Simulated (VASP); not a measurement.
```
BiGd
1.0
    2.21668     1.27980     3.61901
   -2.21668     1.27980     3.61901
    0.00000    -2.55960     3.61901
Gd Bi
1 1
Cartesian
  0.00000   0.00000   8.14258
  0.00000   0.00000   2.71445
```

Method: PBEsol GGA, VASP's PBE PAW potentials (set 64) (plane waves; VASP). Numerical set-up: 480 eV cut-off, 10×10×10 Γ-centred mesh, first-order Methfessel-Paxton smearing of 0.10 eV, potentials Gd_3 Bi_d.

The 4f electrons are frozen in the core of the lanthanide potential, so 4f levels and their magnetism are missing.

Each row applies one change to this cell, which was relaxed at other settings and keeps the small stress of the first row; at a fixed cut-off the stress holds a Pulay part, so it need not integrate to ΔE exactly. Stress is in GPa, positive when the cell is compressed.

```
change                                    ΔE (meV/atom)    σxx    σyy    σzz  largest shear component, with its sign (GPa)  largest force (eV/Å)
----------------------------------------  -------------  -----  -----  -----  --------------------------------------------  --------------------
none                                                0.0  -0.03  -0.03  -0.02                                          0.00                 0.002
atom 2 (Bi) moved by -0.150 Å along z              27.6   0.70   0.70  -0.06                                          0.00                 0.719
biaxial strain of -4.0 % in the xz plane           48.2   7.40   3.84   6.34                                         -1.42                 0.002
isotropic strain of -3.0 %                         51.5   6.62   6.62   6.63                                          0.00                 0.003
biaxial strain of +0.5 % in the yz plane            0.7  -0.42  -0.75  -0.67                                         -0.11                 0.002
atom 2 (Bi) moved by 0.075 Å along x                7.1   0.05   0.06   0.16                                         -0.14                 0.376
isotropic strain of -1.0 %                            …      …      …      …                                             …                     …
atom 1 (Gd) moved by 0.050 Å along y                  …      …      …      …                                             …                     …
```

Problem. Fill in the missing entries.

Solution. 
- isotropic strain of -1.0 %, ΔE (meV/atom): 5.3
- isotropic strain of -1.0 %, σxx: 1.90
- isotropic strain of -1.0 %, σyy: 1.90
- isotropic strain of -1.0 %, σzz: 1.91
- isotropic strain of -1.0 %, largest shear component, with its sign (GPa): 0.00
- isotropic strain of -1.0 %, largest force (eV/Å): 0.002
- atom 1 (Gd) moved by 0.050 Å along y, ΔE (meV/atom): 3.2
- atom 1 (Gd) moved by 0.050 Å along y, σxx: 0.01
- atom 1 (Gd) moved by 0.050 Å along y, σyy: 0.00
- atom 1 (Gd) moved by 0.050 Å along y, σzz: 0.06
- atom 1 (Gd) moved by 0.050 Å along y, largest shear component, with its sign (GPa): 0.06
- atom 1 (Gd) moved by 0.050 Å along y, largest force (eV/Å): 0.252

Failed runs are left out, and for metals the shear rows, which the mesh's noise covers.

The structure was generated: GdBi was put into the alpha-GeTe type (R3m) and relaxed to rock salt, its known structure, here in the rhombohedral primitive cell.
